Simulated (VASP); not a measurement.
```
CELL_PARAMETERS angstrom
      0.00000     2.54212     2.54212
      2.54212     0.00000     2.54212
      2.54212     2.54212     0.00000
ATOMIC_POSITIONS crystal
  Li 0.99545 0.01548 0.00148
  Cl 0.50455 0.48452 0.49852
```

All values below come from PBE GGA, VASP's PBE PAW potentials (set 64) (plane waves; VASP 6.6.1). Settings: 400 eV cut-off, 6×6×6 Γ-centred mesh, Fermi-Dirac smearing of 0.050 eV, potentials Li_sv Cl.

Q: What does the run give for the energy per atom (σ→0)?

A: 
* **energy per atom (σ→0)**: -3.710 eV/atom

Total energies compare only between runs with the same potentials, cut-off and functional.

The structure comes from a computed database's LiCl entry; how it stands against other phases isn't given here. The cell was not relaxed at this level, atoms are displaced from their ideal sites.
